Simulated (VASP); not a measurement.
Computed with PBE GGA, VASP's PBE PAW potentials (set 64) (plane waves; VASP).

A VASP calculation is set up with these files.

**INCAR**
```
ALGO = Normal
EDIFF = 1E-7
ENCUT = 400
GGA = PE
ICHARG = 11
ISMEAR = 0
LASPH = .TRUE.
LCHARG = .FALSE.
LMAXMIX = 6
LORBIT = 11
LREAL = .FALSE.
LWAVE = .FALSE.
NELM = 100
PREC = Accurate
SIGMA = 0.05
SYSTEM = WSi2
```

### POSCAR
```
WSi2
4.5489860
 -0.3549190878   0.3549190878   0.8649075434
  0.3549190878  -0.3549190878   0.8649075434
  0.3549190878   0.3549190878  -0.8649075434
Si W
2 1
direct
  0.6655888871   0.6655888871   0.0000000000
  0.3344111129   0.3344111129   0.0000000000
  0.0000000000   0.0000000000   0.0000000000
```

### KPOINTS
```
k-points along high-symmetry lines
10
Line-mode
Reciprocal
  0.000000   0.000000   0.000000 ! GAMMA
  0.000000   0.000000   0.500000 ! X

  0.000000   0.000000   0.500000 ! X
  0.250000   0.250000   0.250000 ! P

  0.250000   0.250000   0.250000 ! P
  0.000000   0.500000  -0.000000 ! N

  0.000000   0.500000  -0.000000 ! N
  0.000000   0.000000   0.000000 ! GAMMA

  0.000000   0.000000   0.000000 ! GAMMA
  0.500000   0.500000  -0.500000 ! M

  0.500000   0.500000  -0.500000 ! M
  0.292017   0.707983  -0.292017 ! S

 -0.292017   0.292017   0.292017 ! S_0
  0.000000   0.000000   0.000000 ! GAMMA

  0.000000   0.000000   0.500000 ! X
 -0.084034   0.084034   0.500000 ! R

  0.500000   0.500000  -0.084034 ! G
  0.500000   0.500000  -0.500000 ! M
```

POTCAR, in this order: Si W_sv (PBE.64 set). Program: vasp_std. Read from the step before: CHGCAR.

What VASP printed:

OSZICAR:
```
       N       E                     dE             d eps       ncg     rms          rms(c)
DAV:   1     0.110015137423E+03    0.11002E+03   -0.97670E+03  2708   0.124E+03
DAV:   2    -0.203483268781E+02   -0.13036E+03   -0.12839E+03  3162   0.316E+02
DAV:   3    -0.237192754943E+02   -0.33709E+01   -0.32877E+01  3589   0.463E+01
DAV:   4    -0.237468967227E+02   -0.27621E-01   -0.27558E-01  3141   0.471E+00
DAV:   5    -0.237472663945E+02   -0.36967E-03   -0.36963E-03  3638   0.534E-01
DAV:   6    -0.237472748413E+02   -0.84468E-05   -0.84459E-05  3163   0.801E-02
DAV:   7    -0.237472751056E+02   -0.26433E-06   -0.26599E-06  3675   0.130E-02
DAV:   8    -0.237472751134E+02   -0.77803E-08   -0.82093E-08  2733   0.236E-03
   1 F= -.23747275E+02 E0= -.23746894E+02  d E =-.761244E-03
```

**OUTCAR**
```
 val. band max:       11.7814764967   @ k =   0.2500   0.2500   0.2500

 cond. band min:      11.8530134986   @ k =   0.2222   0.2222   0.2778



 k-point     1 :       0.0000    0.0000    0.0000
  band No.  band energies     occupation
      1     -62.1291      2.00000
      2     -26.3771      2.00000
      3     -26.3601      2.00000
      4     -26.3601      2.00000
      5      -2.2060      2.00000
      6       5.0008      2.00000
      7       7.9920      2.00000
      8       8.5111      2.00000
      9       8.9469      2.00000
     10       8.9469      2.00000
     11      12.3652      0.00000
     12      14.3958      0.00000
     13      14.7294      0.00000
     14      14.7985      0.00000
     15      14.7985      0.00000

 k-point     2 :       0.0000    0.0000    0.0556
  band No.  band energies     occupation
      1     -62.1286      2.00000
      2     -26.3759      2.00000
      3     -26.3662      2.00000
      4     -26.3655      2.00000
      5      -2.1070      2.00000
      6       5.0912      2.00000
      7       7.6555      2.00000
      8       8.5313      2.00000
      9       8.6900      2.00000
     10       9.2997      2.00000
     11      11.8600      0.23398
     12      14.2489      0.00000
     13      14.8727      0.00000
     14      14.8928      0.00000
     15      15.0268      0.00000

 k-point     3 :       0.0000    0.0000    0.1111
  band No.  band energies     occupation
      1     -62.1274      2.00000
      2     -26.3833      2.00000
      3     -26.3807      2.00000
      4     -26.3725      2.00000
      5      -1.8145      2.00000
      6       5.3470      2.00000
      7       7.1452      2.00000
      8       8.0753      2.00000
      9       8.5961      2.00000
     10       9.7942      2.00000
     11      10.7662      2.00000
     12      14.0505      0.00000
     13      15.0670      0.00000
     14      15.0964      0.00000
     15      15.6104      0.00000

...
```

The density is held fixed in this step, so its total energy and stress have no physical meaning. Unless said otherwise, spin-orbit coupling is left out, though it shifts the bands of the heavy elements here.

The compound is WSi2 in the MoSi2 type structure. It was relaxed first. It comes out as a metal: band 11 is empty at Γ and full a short way towards X. The "val. band max" and "cond. band min" lines are only the levels just below and above the Fermi level on this path, not the edges of a gap.
